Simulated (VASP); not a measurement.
# NiTe2 with r2SCAN: from relaxation to properties, part 5 of 7

Aim: relax NiTe2 with r2SCAN, compute its properties on that cell and hold them against experiment. The start is a cell from a database of measured crystal structures.

VASP 6.6.1, plane waves and PAW; the level of theory is named at each step.

Still holding for the runs below: This run allows spin, but its moments start at zero, where symmetry between the spins tends to hold them, although Ni can carry a moment.

So far. Step 8 (Density, ELF and potential (r2SCAN)): In this run the pressure is 0.07 GPa, small enough to go on. Step 9 (Band structure (r2SCAN)): There is no gap at this level. The relaxed cell has a = 3.853, c = 5.386 Å (conventional setting).

The database entry behind the starting cell is an old determination (1938), so it need not match the best structure at ambient conditions.

**10. Density of states (r2SCAN)**

Level of this step: r2SCAN, zero-moment start; plane waves and PAW (Ni, Te) (VASP).

A density of states needs more k-points than a total energy; ISMEAR = -5 takes tetrahedra, and LORBIT projects the states on the PAW spheres. The mesh is finer than in the run before.

INCAR

```
SYSTEM = NiTe2
PREC = Accurate
ENCUT = 400
EDIFF = 1E-06
NELM = 100
ISMEAR = -5
SIGMA = 0.05
LREAL = .FALSE.
ALGO = Normal
METAGGA = R2SCAN
LASPH = .TRUE.
NBANDS = 25
ISPIN = 2
MAGMOM = -0 -0 -0
LMAXMIX = 4
LORBIT = 11
LWAVE = .FALSE.
LCHARG = .FALSE.
KPAR = 8
NEDOS = 2001
```

POSCAR

```
NiTe2
1.0
    3.8531728570      0.0000000000      0.0000000000
   -1.9265864285      3.3369455793      0.0000000000
    0.0000000000      0.0000000000      5.3857728492
Ni Te
1 2
Direct
    0.0000000000      0.0000000000      0.0000000000
    0.3333333333      0.6666666667      0.2424745446
    0.6666666667      0.3333333333      0.7575254554
```

KPOINTS

```
Automatic mesh
0
Gamma
10 10 6
0 0 0
```

Potentials, in the order of the species: Ni and Te (PBE family, release 64).

Run with:

```console
> mpirun -np 8 vasp_std
```

Log:

```text
[... set-up lines as in an earlier step ...]
 entering main loop
       N       E                     dE             d eps       ncg     rms          rms(c)
DAV:   1     0.537720312308E+02    0.53772E+02   -0.75083E+03  7256   0.679E+02
DAV:   2    -0.598301910283E+02   -0.11360E+03   -0.10555E+03  8002   0.171E+02
DAV:   3    -0.674652425743E+02   -0.76351E+01   -0.75377E+01  8998   0.499E+01
DAV:   4    -0.676142737815E+02   -0.14903E+00   -0.14893E+00  8709   0.704E+00
DAV:   5    -0.676191280680E+02   -0.48543E-02   -0.48529E-02  9507   0.133E+00    0.139E+01
DAV:   6    -0.687855966497E+02   -0.11665E+01   -0.32871E+01  8667   0.853E+01    0.224E+01
DAV:   7    -0.636420611666E+02    0.51435E+01   -0.55336E+00  9146   0.466E+01    0.636E+00
DAV:   8    -0.635830404355E+02    0.59021E-01   -0.22169E+00  9330   0.220E+01    0.487E+00
DAV:   9    -0.634681677707E+02    0.11487E+00   -0.42474E-01  9288   0.839E+00    0.122E+00
DAV:  10    -0.634713051193E+02   -0.31373E-02   -0.42662E-02 11289   0.215E+00    0.595E-01
DAV:  11    -0.634726007688E+02   -0.12956E-02   -0.49095E-03  8622   0.387E-01    0.258E-01
DAV:  12    -0.634724064416E+02    0.19433E-03   -0.10257E-04  9845   0.125E-01    0.162E-01
DAV:  13    -0.634719223232E+02    0.48412E-03   -0.50536E-04  8719   0.332E-01    0.977E-03
DAV:  14    -0.634719220108E+02    0.31244E-06   -0.39761E-05  7984   0.299E-02    0.753E-03
DAV:  15    -0.634719282527E+02   -0.62419E-05   -0.45836E-07  4847   0.643E-03    0.421E-03
DAV:  16    -0.634719310996E+02   -0.28468E-05   -0.21929E-07  3930   0.295E-03    0.171E-03
DAV:  17    -0.634719294551E+02    0.16445E-05   -0.62109E-08  3866   0.275E-03    0.905E-04
DAV:  18    -0.634719297377E+02   -0.28265E-06   -0.23100E-08  3851   0.141E-03
   1 F= -.63471930E+02 E0= -.63471930E+02  d E =0.000000E+00  mag=     0.0000
 -----------------------------------------------------------------------------
|                                                                             |
|           W    W    AA    RRRRR   N    N  II  N    N   GGGG   !!!           |
|           W    W   A  A   R    R  NN   N  II  NN   N  G    G  !!!           |
|           W    W  A    A  R    R  N N  N  II  N N  N  G       !!!           |
|           W WW W  AAAAAA  RRRRR   N  N N  II  N  N N  G  GGG   !            |
|           WW  WW  A    A  R   R   N   NN  II  N   NN  G    G                |
|           W    W  A    A  R    R  N    N  II  N    N   GGGG   !!!           |
|                                                                             |
|     Tetrahedron method does not include variations of the Fermi             |
|     occupations, so forces and stress will be inaccurate. We suggest        |
|     using a different smearing scheme ISMEAR = 1 or 2 for metals in         |
|     relaxations.                                                            |
|                                                                             |
 -----------------------------------------------------------------------------
```

Wall time 53 s (8 MPI ranks of AMD EPYC 9R45, shared host); peak memory 2.3 GiB.

From OUTCAR (step 10):

```text
   k-points           NKPTS =     72   k-points in BZ     NKDIM =     72   number of bands    NBANDS=     25

   NELECT =      22.0000    total number of electrons

 E-fermi :   7.9064

 spin component 1
 k-point     1 :       0.0000    0.0000    0.0000
  band No.  band energies     occupation
    ...
      6       5.4036      1.00000
      7       5.4036      1.00000
      8       5.8825      1.00000
      9       8.0554      0.89873
     10       8.0554      0.63244
     11       8.8587      0.00000
     12       8.8587      0.00000
     13      10.0459      0.00000
     14      12.0374      0.00000
     15      13.9430      0.00000
    ...

 k-point     2 :       0.1000    0.0000    0.0000
  band No.  band energies     occupation
    ...
      6       5.3371      1.00000
      7       5.3575      1.00000
      8       5.8346      1.00000
      9       7.1287      1.00726
     10       7.5495      1.02028
     11       8.6080     -0.01387
     12       9.2270      0.00000
     13       9.9363      0.00000
     14      12.7196      0.00000
     15      13.8758      0.00000
    ...

  Total        0.2007711      0.2007711     -0.1566086     -0.0000000      0.0000000     -0.0000000
  in kB        4.6451104      4.6451104     -3.6233525     -0.0000000      0.0000000     -0.0000000
  external PRESSURE =       1.8889561 kB  Pullay stress =       0.0000000 kB

 POSITION                                       TOTAL-FORCE (eV/Angst)
 -----------------------------------------------------------------------------------
      0.00000      0.00000      0.00000         0.000000      0.000000     -0.000000
     -0.00000      2.22463      1.30591         0.000000      0.000000     -0.056155
      1.92659      1.11232      4.07986        -0.000000      0.000000      0.056155
 -----------------------------------------------------------------------------------
    total drift:                                0.000000      0.000000     -0.000000

  FREE ENERGIE OF THE ION-ELECTRON SYSTEM (eV)
  ---------------------------------------------------
  free  energy   TOTEN  =       -63.4719297377 eV

  energy  without entropy=      -63.4719297377  energy(sigma->0) =      -63.47192974

[... 7 parts as in an earlier step ...]

[... 13 further parts left out ...]
```

With tetrahedra the forces and stress of a metal are not exact derivatives of the energy.

Numbers from this step:

* SCF cycles: 18
* irreducible k-points: 72
* free energy (TOTEN): -63.4719 eV
* Fermi energy: 7.906 eV
* pressure: 0.1889 GPa
* DOS at the Fermi level: 1.480 states/eV/cell

The density of states has structure finer than the step of the table below, so its rows give means over 1 eV, whole bins alone (the curve runs from -12.0 to 7.17 eV). Peaks (eV: height): total -11.5: 3.77, -3.8: 6.19, -2.9: 5.64, -2.3: 10.5; Ni d -3.8: 2.86, -2.8: 3.50, -2.3: 8.85; Te p -5.5: 0.925, -3.8: 1.46, -3.7: 1.30, 1.4: 1.28; Ni p -2.1: 0.129, -1.5: 0.142, 5.8: 0.156, 7.0: 0.326; Te s -11.5: 2.57.

States under -12.0 eV and over 7.2 eV are left out; both spin channels agree and are summed. The density of states by energy, zero at the Fermi level; means over each step; values in states/eV/cell:

| energy (eV) | total | Ni d | Te p | Ni p | Te s | Ni s | Te d |
| --- | --- | --- | --- | --- | --- | --- | --- |
| -11 | 1.15 | 0.0327 | 0.00667 | 0.0183 | 0.793 | 0.00708 | 6.6e-4 |
| -10 | 0 | 0 | 0 | 0 | 0 | 0 | 0 |
| -9 | 0 | 0 | 0 | 0 | 0 | 0 | 0 |
| -8 | 0 | 0 | 0 | 0 | 0 | 0 | 0 |
| -7 | 0.0511 | 0.00266 | 0.0158 | 4.0e-4 | 7.3e-4 | 0.00648 | 1.6e-4 |
| -6 | 1.59 | 0.111 | 0.500 | 0.0297 | 0.0383 | 0.150 | 0.00706 |
| -5 | 1.78 | 0.238 | 0.559 | 0.0561 | 0.0596 | 0.0717 | 0.00900 |
| -4 | 3.22 | 1.24 | 0.820 | 0.0801 | 0.0430 | 0.0519 | 0.0242 |
| -3 | 3.94 | 2.28 | 0.667 | 0.0830 | 0.0214 | 0.0232 | 0.0278 |
| -2 | 5.12 | 3.71 | 0.506 | 0.0953 | 0.0364 | 0.0445 | 0.0278 |
| -1 | 1.70 | 0.547 | 0.532 | 0.0911 | 0.0346 | 0.00844 | 0.0144 |
| 0 | 1.46 | 0.469 | 0.459 | 0.0375 | 0.0396 | 0.00795 | 0.0198 |
| 1 | 2.32 | 0.657 | 0.898 | 0.0241 | 0.0358 | 0.0102 | 0.0262 |
| 2 | 0.775 | 0.175 | 0.366 | 0.00486 | 0.00633 | 0.00155 | 0.00520 |
| 3 | 0.00507 | 5.9e-4 | 3.4e-4 | 1.6e-5 | 5.1e-5 | 8.4e-4 | 6.5e-4 |
| 4 | 0.861 | 0.0556 | 0.0740 | 0.0186 | 0.0138 | 0.159 | 0.113 |
| 5 | 1.31 | 0.0494 | 0.118 | 0.0611 | 0.0354 | 0.164 | 0.181 |
| 6 | 1.61 | 0.0639 | 0.118 | 0.0887 | 0.0466 | 0.0690 | 0.249 |

Force by atom:

| atom | x (eV/Å) | y (eV/Å) | z (eV/Å) | size |
| --- | --- | --- | --- | --- |
| Ni1 | 0.0000 | 0.0000 | 0.0000 | 0.0000 |
| Te2 | 0.0000 | 0.0000 | -0.0562 | 0.0562 |
| Te3 | 0.0000 | 0.0000 | 0.0562 | 0.0562 |

The finer mesh and the other smearing move the Fermi level by +0.11 eV from the 7×7×4 run, one measure of the sampling error in the zero of the bands above. Of the states within 0.3 eV of the Fermi level, the largest shares in the PAW spheres are Ni d 34 % and Te p 30 %. The rest lies in smaller channels or between the spheres.

[end of part 5 of 7]

[Lines on the potential files, build, host, timing and source positions are cut from VASP's logs without a mark.]

[Logs are printed without paths, hosts, clocks, repeated set-up lines and the standing remarks that a program may print on its own settings, such as how far it seeks lower states.]

[Hosts, paths, dates, database ids (printed as entryN), source tags and the programs' standing remarks are cut or masked in the printed files.]

[A measured line is paired with the nearest computed mode of its activity, which favours agreement.]

[In band tables of VASP the shares of atoms and orbitals are scaled to a sum of 1 inside the atoms' spheres.]
